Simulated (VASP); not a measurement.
Here is the system:

```
CELL_PARAMETERS angstrom
      1.57737    -2.73208     0.00000
      1.57737     2.73208     0.00000
      0.00000     0.00000     3.51197
ATOMIC_POSITIONS crystal
  Zr 0.00000 0.00000 0.00000
  B  0.33333 0.66667 0.50000
  B  0.66667 0.33333 0.50000
```

Calculation: PBEsol GGA, VASP's PBE PAW potentials (set 64) (plane waves; VASP). Settings: 600 eV cut-off, 18×18×12 Γ-centred mesh, first-order Methfessel-Paxton smearing of 0.10 eV, potentials Zr_sv B.

Each row applies one change to this cell, which was relaxed at other settings and keeps the small stress of the first row; at a fixed cut-off the stress holds a Pulay part, so it need not integrate to ΔE exactly. Stress is in GPa, positive when the cell is compressed.

| change | ΔE (meV/atom) | σxx | σyy | σzz | largest shear component, with its sign (GPa) | largest force (eV/Å) |
|---|---|---|---|---|---|---|
| none | 0.0 | 0.16 | 0.16 | -0.36 | 0.00 | 0.000 |
| uniaxial strain of +0.5 % along z | 0.4 | -0.47 | -0.47 | -2.60 | 0.00 | 0.000 |
| uniaxial strain of -0.5 % along z | 0.3 | 0.81 | 0.81 | 1.94 | 0.00 | 0.000 |
| uniaxial strain of +1.0 % along z | 1.6 | -1.08 | -1.08 | -4.78 | 0.00 | 0.000 |
| uniaxial strain of -1.0 % along z | 1.3 | 1.48 | 1.48 | 4.31 | 0.00 | 0.000 |
| uniaxial strain of +1.5 % along z | 3.4 | -1.66 | -1.66 | -6.90 | 0.00 | 0.000 |
| uniaxial strain of -1.5 % along z | 3.1 | 2.19 | 2.19 | 6.74 | 0.00 | 0.000 |
| uniaxial strain of +2.0 % along z | 5.9 | -2.21 | -2.21 | -8.98 | 0.00 | 0.000 |
| uniaxial strain of -2.0 % along z | 5.6 | 2.93 | 2.93 | 9.20 | 0.00 | 0.000 |
| uniaxial strain of +2.5 % along z | 9.0 | -2.75 | -2.75 | -10.99 | 0.00 | 0.000 |
| uniaxial strain of -2.5 % along z | 8.9 | 3.71 | 3.71 | 11.72 | 0.00 | 0.000 |
| uniaxial strain of +3.0 % along z | (withheld) | (withheld) | (withheld) | (withheld) | (withheld) | (withheld) |
| uniaxial strain of -3.0 % along z | (withheld) | (withheld) | (withheld) | (withheld) | (withheld) | (withheld) |

Fill in the missing entries.

- uniaxial strain of +3.0 % along z, ΔE (meV/atom): 12.7
- uniaxial strain of +3.0 % along z, σxx: -3.27
- uniaxial strain of +3.0 % along z, σyy: -3.27
- uniaxial strain of +3.0 % along z, σzz: -12.95
- uniaxial strain of +3.0 % along z, largest shear component, with its sign (GPa): 0.00
- uniaxial strain of +3.0 % along z, largest force (eV/Å): 0.000
- uniaxial strain of -3.0 % along z, ΔE (meV/atom): 13.1
- uniaxial strain of -3.0 % along z, σxx: 4.51
- uniaxial strain of -3.0 % along z, σyy: 4.51
- uniaxial strain of -3.0 % along z, σzz: 14.29
- uniaxial strain of -3.0 % along z, largest shear component, with its sign (GPa): 0.00
- uniaxial strain of -3.0 % along z, largest force (eV/Å): 0.000

Failed runs are left out, and for metals the shear rows, which the mesh's noise covers.

The compound is ZrB2 in the AlB2 type structure.
